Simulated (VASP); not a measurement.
These are PBE GGA, VASP's PBE PAW potentials (set 64) (plane waves; VASP 6.6.1) values and carry that method's errors.

A VASP calculation is set up with these files.

POSCAR:
```
Zn36HO35
1.0
  9.8517776685   0.0000000000   0.0000000000
 -4.9258888341   8.5318886664   0.0000000000
  0.0000000000   0.0000000000  10.5949139258
Zn O H
36 35 1
Direct
  0.2222220000   0.1111110000   0.2502950000
  0.1111110000   0.2222220000   0.0002950000
  0.2222220000   0.1111110000   0.7502950000
  0.1111110000   0.2222220000   0.5002950000
  0.2222220000   0.4444440000   0.2502950000
  0.1111110000   0.5555560000   0.0002950000
  0.2222220000   0.4444440000   0.7502950000
  0.1111110000   0.5555560000   0.5002950000
  0.2222220000   0.7777780000   0.2502950000
  0.1111110000   0.8888890000   0.0002950000
  0.2222220000   0.7777780000   0.7502950000
  0.1111110000   0.8888890000   0.5002950000
  0.5555560000   0.1111110000   0.2502950000
  0.4444440000   0.2222220000   0.0002950000
  0.5555560000   0.1111110000   0.7502950000
  0.4385100000   0.2177550000   0.4972590000
  0.5549440000   0.4401650000   0.2500200000
  0.4444440000   0.5555560000   0.0002950000
  0.5555560000   0.4444440000   0.7502950000
  0.4455320000   0.5543300000   0.4965370000
  0.5555560000   0.7777780000   0.2502950000
  0.4444440000   0.8888890000   0.0002950000
  0.5555560000   0.7777780000   0.7502950000
  0.4444440000   0.8888890000   0.5002950000
  0.8888890000   0.1111110000   0.2502950000
  0.7777780000   0.2222220000   0.0002950000
  0.8888890000   0.1111110000   0.7502950000
  0.7777780000   0.2222220000   0.5002950000
  0.8888890000   0.4444440000   0.2502950000
  0.7777780000   0.5555560000   0.0002950000
  0.8888890000   0.4444440000   0.7502950000
  0.7779560000   0.5576910000   0.5034120000
  0.8888890000   0.7777780000   0.2502950000
  0.7777780000   0.8888890000   0.0002950000
  0.8888890000   0.7777780000   0.7502950000
  0.7777780000   0.8888890000   0.5002950000
  0.2222220000   0.1111110000   0.4398600000
  0.1111110000   0.2222220000   0.1898600000
  0.2222220000   0.1111110000   0.9398600000
  0.1111110000   0.2222220000   0.6898600000
  0.2222220000   0.4444440000   0.4398600000
  0.1111110000   0.5555560000   0.1898600000
  0.2222220000   0.4444440000   0.9398600000
  0.1111110000   0.5555560000   0.6898600000
  0.2222220000   0.7777780000   0.4398600000
  0.1111110000   0.8888890000   0.1898600000
  0.2222220000   0.7777780000   0.9398600000
  0.1111110000   0.8888890000   0.6898600000
  0.5555560000   0.1111110000   0.4398600000
  0.4444440000   0.2222220000   0.1898600000
  0.5555560000   0.1111110000   0.9398600000
  0.4444440000   0.2222220000   0.6898600000
  0.4444440000   0.5555560000   0.1898600000
  0.5555560000   0.4444440000   0.9398600000
  0.4444440000   0.5555560000   0.6898600000
  0.5555560000   0.7777780000   0.4398600000
  0.4444440000   0.8888890000   0.1898600000
  0.5555560000   0.7777780000   0.9398600000
  0.4444440000   0.8888890000   0.6898600000
  0.8888890000   0.1111110000   0.4398600000
  0.7777780000   0.2222220000   0.1898600000
  0.8888890000   0.1111110000   0.9398600000
  0.7777780000   0.2222220000   0.6898600000
  0.8888890000   0.4444440000   0.4398600000
  0.7777780000   0.5555560000   0.1898600000
  0.8888890000   0.4444440000   0.9398600000
  0.7777780000   0.5555560000   0.6898600000
  0.8888890000   0.7777780000   0.4398600000
  0.7777780000   0.8888890000   0.1898600000
  0.8888890000   0.7777780000   0.9398600000
  0.7777780000   0.8888890000   0.6898600000
  0.5576050000   0.4475210000   0.4403470000
```

### INCAR
```
SYSTEM = Zn36HO35
PREC = Normal
ENCUT = 400
EDIFF = 1E-5
NELM = 100
ALGO = Fast
LREAL = Auto
LASPH = .TRUE.
ISMEAR = 0
SIGMA = 0.05
GGA = PE
LMAXMIX = 4
LWAVE = .TRUE.
LCHARG = .FALSE.
NELMIN = 4
ISYM = 0
NELECT = 642.0
IBRION = 2
ISIF = 2
NSW = 60
EDIFFG = -0.03
```

### KPOINTS
```
Automatic mesh
0
Gamma
1 1 1
0 0 0
```

POTCAR, in this order: Zn O H (PBE.64 set). Program: vasp_gam.

Output

### OSZICAR
```
...
RMM:   2    -0.317357723736E+03   -0.10115E-02   -0.11003E-02   774   0.217E-01    0.821E-02
RMM:   3    -0.317357782382E+03   -0.58646E-04   -0.13634E-03   774   0.795E-02    0.428E-02
RMM:   4    -0.317357776733E+03    0.56491E-05   -0.16154E-04   743   0.300E-02    0.329E-02
RMM:   5    -0.317357769603E+03    0.71299E-05   -0.46406E-05   612   0.153E-02
  13 F= -.31735777E+03 E0= -.31735777E+03  d E =-.889307E-03
       N       E                     dE             d eps       ncg     rms          rms(c)
DAV:   1    -0.317357277844E+03    0.49889E-03   -0.83566E-01   810   0.172E+00    0.135E-01
RMM:   2    -0.317358492138E+03   -0.12143E-02   -0.13196E-02   774   0.238E-01    0.857E-02
RMM:   3    -0.317358566654E+03   -0.74516E-04   -0.16607E-03   774   0.884E-02    0.442E-02
RMM:   4    -0.317358563251E+03    0.34032E-05   -0.19780E-04   751   0.331E-02    0.357E-02
RMM:   5    -0.317358555474E+03    0.77768E-05   -0.53528E-05   634   0.167E-02
  14 F= -.31735856E+03 E0= -.31735856E+03  d E =-.785871E-03
       N       E                     dE             d eps       ncg     rms          rms(c)
DAV:   1    -0.317357642547E+03    0.92070E-03   -0.68439E-01   810   0.155E+00    0.125E-01
RMM:   2    -0.317358634819E+03   -0.99227E-03   -0.10795E-02   774   0.216E-01    0.799E-02
RMM:   3    -0.317358696995E+03   -0.62176E-04   -0.13621E-03   774   0.800E-02    0.403E-02
RMM:   4    -0.317358694845E+03    0.21495E-05   -0.16304E-04   745   0.300E-02    0.327E-02
RMM:   5    -0.317358688885E+03    0.59602E-05   -0.44033E-05   596   0.150E-02
  15 F= -.31735869E+03 E0= -.31735869E+03  d E =-.919283E-03
       N       E                     dE             d eps       ncg     rms          rms(c)
DAV:   1    -0.317358555859E+03    0.13899E-03   -0.77684E-01   819   0.160E+00    0.118E-01
RMM:   2    -0.317359377759E+03   -0.82190E-03   -0.90674E-03   774   0.204E-01    0.830E-02
RMM:   3    -0.317359429303E+03   -0.51544E-04   -0.11629E-03   774   0.747E-02    0.416E-02
RMM:   4    -0.317359425785E+03    0.35180E-05   -0.14974E-04   740   0.293E-02    0.334E-02
RMM:   5    -0.317359420537E+03    0.52478E-05   -0.41772E-05   593   0.145E-02
  16 F= -.31735942E+03 E0= -.31735942E+03  d E =-.731652E-03
       N       E                     dE             d eps       ncg     rms          rms(c)
DAV:   1    -0.317358174127E+03    0.12517E-02   -0.12738E+00   792   0.204E+00    0.150E-01
RMM:   2    -0.317359523142E+03   -0.13490E-02   -0.14886E-02   774   0.260E-01    0.108E-01
RMM:   3    -0.317359608088E+03   -0.84946E-04   -0.19105E-03   774   0.958E-02    0.543E-02
RMM:   4    -0.317359601497E+03    0.65905E-05   -0.24456E-04   757   0.373E-02    0.442E-02
RMM:   5    -0.317359592352E+03    0.91457E-05   -0.70809E-05   663   0.186E-02
  17 F= -.31735959E+03 E0= -.31735959E+03  d E =-.903467E-03
       N       E                     dE             d eps       ncg     rms          rms(c)
DAV:   1    -0.317359579355E+03    0.22142E-04   -0.83815E-01   810   0.161E+00    0.111E-01
RMM:   2    -0.317360256320E+03   -0.67696E-03   -0.74702E-03   774   0.191E-01    0.830E-02
RMM:   3    -0.317360300950E+03   -0.44630E-04   -0.96916E-04   773   0.680E-02    0.428E-02
RMM:   4    -0.317360298036E+03    0.29142E-05   -0.13589E-04   735   0.276E-02    0.304E-02
RMM:   5    -0.317360294615E+03    0.34214E-05   -0.36497E-05   559   0.137E-02
  18 F= -.31736029E+03 E0= -.31736029E+03  d E =-.702263E-03
       N       E                     dE             d eps       ncg     rms          rms(c)
DAV:   1    -0.317359530658E+03    0.76738E-03   -0.12354E+00   792   0.195E+00    0.134E-01
RMM:   2    -0.317360530115E+03   -0.99946E-03   -0.11029E-02   774   0.232E-01    0.102E-01
RMM:   3    -0.317360596087E+03   -0.65972E-04   -0.14247E-03   774   0.823E-02    0.529E-02
RMM:   4    -0.317360591014E+03    0.50731E-05   -0.19729E-04   747   0.332E-02    0.378E-02
RMM:   5    -0.317360585559E+03    0.54549E-05   -0.54508E-05   635   0.165E-02
  19 F= -.31736059E+03 E0= -.31736059E+03  d E =-.993207E-03
       N       E                     dE             d eps       ncg     rms          rms(c)
DAV:   1    -0.317360235382E+03    0.35563E-03   -0.12807E+00   810   0.200E+00    0.146E-01
RMM:   2    -0.317361576698E+03   -0.13413E-02   -0.14557E-02   774   0.260E-01    0.101E-01
RMM:   3    -0.317361669912E+03   -0.93215E-04   -0.19127E-03   774   0.955E-02    0.528E-02
RMM:   4    -0.317361667690E+03    0.22225E-05   -0.24603E-04   752   0.372E-02    0.407E-02
RMM:   5    -0.317361660646E+03    0.70433E-05   -0.65581E-05   660   0.181E-02
  20 F= -.31736166E+03 E0= -.31736166E+03  d E =-.107509E-02
       N       E                     dE             d eps       ncg     rms          rms(c)
DAV:   1    -0.317359632001E+03    0.20357E-02   -0.21732E+00   792   0.261E+00    0.193E-01
RMM:   2    -0.317361903575E+03   -0.22716E-02   -0.24674E-02   774   0.339E-01    0.135E-01
RMM:   3    -0.317362063805E+03   -0.16023E-03   -0.32585E-03   774   0.125E-01    0.691E-02
RMM:   4    -0.317362060989E+03    0.28159E-05   -0.42028E-04   765   0.485E-02    0.538E-02
RMM:   5    -0.317362049392E+03    0.11598E-04   -0.11188E-04   708   0.234E-02    0.150E-02
RMM:   6    -0.317362052034E+03   -0.26424E-05   -0.27822E-05   512   0.927E-03
  21 F= -.31736205E+03 E0= -.31736205E+03  d E =-.146647E-02
       N       E                     dE             d eps       ncg     rms          rms(c)
DAV:   1    -0.317362319958E+03   -0.27057E-03   -0.61532E-01   828   0.135E+00    0.873E-02
RMM:   2    -0.317362799858E+03   -0.47990E-03   -0.51793E-03   774   0.156E-01    0.628E-02
RMM:   3    -0.317362835791E+03   -0.35933E-04   -0.67776E-04   770   0.563E-02    0.321E-02
RMM:   4    -0.317362835706E+03    0.85172E-07   -0.92256E-05   698   0.222E-02
  22 F= -.31736284E+03 E0= -.31736284E+03  d E =-.783672E-03
       N       E                     dE             d eps       ncg     rms          rms(c)
DAV:   1    -0.317359703704E+03    0.31321E-02   -0.55455E+00   774   0.406E+00    0.260E-01
RMM:   2    -0.317363930032E+03   -0.42263E-02   -0.45933E-02   774   0.466E-01    0.191E-01
RMM:   3    -0.317364235398E+03   -0.30537E-03   -0.60510E-03   774   0.170E-01    0.986E-02
RMM:   4    -0.317364227508E+03    0.78899E-05   -0.82090E-04   779   0.661E-02    0.752E-02
RMM:   5    -0.317364209180E+03    0.18328E-04   -0.22551E-04   744   0.324E-02    0.154E-02
RMM:   6    -0.317364213713E+03   -0.45334E-05   -0.46987E-05   585   0.123E-02
  23 F= -.31736421E+03 E0= -.31736421E+03  d E =-.216168E-02
       N       E                     dE             d eps       ncg     rms          rms(c)
DAV:   1    -0.317363609960E+03    0.59922E-03   -0.93525E-01   828   0.167E+00    0.107E-01
RMM:   2    -0.317364346263E+03   -0.73630E-03   -0.79284E-03   774   0.193E-01    0.769E-02
RMM:   3    -0.317364402042E+03   -0.55778E-04   -0.10372E-03   774   0.697E-02    0.397E-02
RMM:   4    -0.317364402111E+03   -0.69747E-07   -0.14021E-04   726   0.274E-02    0.310E-02
RMM:   5    -0.317364399386E+03    0.27255E-05   -0.37791E-05   564   0.134E-02
  24 F= -.31736440E+03 E0= -.31736440E+03  d E =-.234735E-02
       N       E                     dE             d eps       ncg     rms          rms(c)
DAV:   1    -0.317364203587E+03    0.19852E-03   -0.20868E+00   792   0.247E+00    0.157E-01
RMM:   2    -0.317365736777E+03   -0.15332E-02   -0.16589E-02   774   0.284E-01    0.116E-01
RMM:   3    -0.317365852383E+03   -0.11561E-03   -0.21944E-03   774   0.102E-01    0.601E-02
RMM:   4    -0.317365850341E+03    0.20425E-05   -0.29811E-04   758   0.403E-02    0.452E-02
RMM:   5    -0.317365843696E+03    0.66448E-05   -0.79374E-05   670   0.195E-02
  25 F= -.31736584E+03 E0= -.31736584E+03  d E =-.144431E-02
```

OUTCAR:
```
------------------------ aborting loop because EDIFF is reached ----------------------------------------
  FORCE on cell =-STRESS in cart. coord.  units (eV):
  Direction    XX          YY          ZZ          XY          YZ          ZX
  --------------------------------------------------------------------------------------
  Total      -26.7501819    -27.0148197    -30.8521480     -0.2207947     -0.0114765     -0.0119541
  in kB      -48.1260378    -48.6021455    -55.5058520     -0.3972299     -0.0206473     -0.0215066
  external PRESSURE =     -50.7446784 kB  Pullay stress =       0.0000000 kB
  volume of cell :      890.55
      direct lattice vectors                 reciprocal lattice vectors
     9.851777669  0.000000000  0.000000000     0.101504524  0.058603671  0.000000000
    -4.925888834  8.531888666  0.000000000     0.000000000  0.117207343  0.000000000
     0.000000000  0.000000000 10.594913926     0.000000000  0.000000000  0.094384910
  FREE ENERGIE OF THE ION-ELECTRON SYSTEM (eV)
  ---------------------------------------------------
  free  energy   TOTEN  =      -317.3658436960 eV

  energy  without entropy=     -317.3658436960  energy(sigma->0) =     -317.36584370

 reached required accuracy - stopping structural energy minimisation
```
(Selected blocks of OUTCAR.)

File CONTCAR:
```
Zn36HO35
   1.00000000000000
     9.8517776685000005    0.0000000000000000    0.0000000000000000
    -4.9258888341000002    8.5318886664000004    0.0000000000000000
     0.0000000000000000    0.0000000000000000   10.5949139258000002
  Zn              O               H
    36    35     1
Direct
     0.2203187122615906    0.1103995138764472    0.2500269531117140
     0.1106802023734548    0.2219953042491151    0.0000380830107578
     0.2214846119859581    0.1104772659958341    0.7505589138800385
     0.1098345480052773    0.2211972108875759    0.5017061681886626
     0.2196683778789985    0.4431339108061350    0.2498761100543117
     0.1109352167609929    0.5556060119645913    0.9994929289820046
     0.2213330727046184    0.4442047949122602    0.7506416601964969
     0.1109895153537672    0.5556724817641823    0.4994172059309345
     0.2220500778293518    0.7778681284330946    0.2493159557356664
     0.1114014368414523    0.8886769860091895    0.9994274455502671
     0.2219725409829857    0.7774454762673287    0.7494691970654299
     0.1112840479685009    0.8887480631517588    0.4994170191042093
     0.5569530146278342    0.1103075600530786    0.2499162881417344
     0.4430432598601527    0.2192961485437950    0.0000072108298451
     0.5559178289649590    0.1104982304938647    0.7505426025800994
     0.4433274463970100    0.2194700817259335    0.5026811459797939
     0.5556852161732732    0.4446196607312045    0.2290801631162335
     0.4428621247577076    0.5571327160950297    0.0001038474031082
     0.5555238187543248    0.4444854556953408    0.7557647465824902
     0.4421434763323740    0.5574434616172085    0.5026778351703731
     0.5569293210585178    0.7803449847576786    0.2499481573721579
     0.4437764005422961    0.8887186625601334    0.0000514556220303
     0.5556225994231662    0.7785133280964166    0.7505750981907627
     0.4441099682644171    0.8889655406159894    0.4995732422911793
     0.8889020380289752    0.1111473126984037    0.2491368896969731
     0.7778744496079517    0.2217902398565031    0.9992846607324710
     0.8889511553693875    0.1107593892071882    0.7509625590251188
     0.7786518577998126    0.2210825703470219    0.5016884118898101
     0.8898677083818570    0.4429193829440643    0.2496583840528184
     0.7807349220081644    0.5569983878026977    0.0000131365655712
     0.8892245362447486    0.4440158531099473    0.7505080287501598
     0.7810389511798691    0.5568718795895857    0.5025284220575323
     0.8900267562963700    0.7804574451502488    0.2496790046042252
     0.7776674090192932    0.8891281111223104    0.9993416070240044
     0.8892853384044791    0.7782863262667242    0.7505078040472384
     0.7784973108646899    0.8899603220839595    0.5015502203461893
     0.2255678274202693    0.1139182647063995    0.4400026372101845
     0.1114068460937287    0.2223836811245285    0.1896263624952174
     0.2224052905103751    0.1111991654565845    0.9396758978295392
     0.1112528714120333    0.2222211470988782    0.6898514188434762
     0.2247700721224054    0.4443364034416746    0.4399235543793724
     0.1109887358596644    0.5554759978837199    0.1894525633634119
     0.2222197586919460    0.4444359322023421    0.9396352729858832
     0.1107260194348125    0.5551122239245420    0.6881533522160499
     0.2221582880886065    0.7776185393261598    0.4386874449892958
     0.1112242744047547    0.8893843318356172    0.1895295382761211
     0.2221050023746587    0.7775177598598813    0.9387359983804574
     0.1108798720249719    0.8888044732140545    0.6882403781572002
     0.5555841299373058    0.1138874121508020    0.4399687465524679
     0.4444601026108058    0.2221078213432020    0.1924145592566131
     0.5552246353214465    0.1109262217033501    0.9395818446042746
     0.4457338001508729    0.2245334045536616    0.6891407203697750
     0.4442357182026498    0.5557338089173548    0.1926385148730240
     0.5554605562421940    0.4444715489474920    0.9447245468316853
     0.4454065324620541    0.5543953550686592    0.6890505795316192
     0.5553266057168953    0.7749542111683569    0.4399865130477282
     0.4445223607685233    0.8891852255566921    0.1898058913604781
     0.5550468722115380    0.7776692969186774    0.9395629063167580
     0.4444021731977322    0.8888687760655384    0.6882524805647456
     0.8891388485770504    0.1107197966754246    0.4386783145446059
     0.7775968504157380    0.2221385687437842    0.1891331370004905
     0.8890435182642167    0.1110857344752852    0.9396610809133319
     0.7778903207218166    0.2219910714681380    0.6898885924998648
     0.8860609179369643    0.4441816268067033    0.4397770815277465
     0.7782287709651659    0.5558357129885773    0.1923725656785461
     0.8885829856128782    0.4443293841724289    0.9394869210921110
     0.7753281208675832    0.5541969593039983    0.6888724760840557
     0.8860869996661197    0.7745424609578949    0.4397859839601769
     0.7775055534706636    0.8887707188725052    0.1891900301001926
     0.8887848604285761    0.7775480245021642    0.9396185958681004
     0.7775342318980667    0.8885053108119121    0.6897841481533070
     0.5553094066063451    0.4436154282711691    0.4540557872598285
```

At this cut-off the stress carries a Pulay error, which pulls relaxed volumes low. The cell is charged, with a uniform compensating background. The supercell is sampled at Γ alone, which is coarse: total energies, pressure and levels can be off, energies of defects by several tenths of an eV.

The cell is a supercell of wurtzite ZnO with a defect: one hydrogen in place of an oxygen (H_O2), charge +1. The run is not spin-polarised, so no state with unpaired spins was tried.
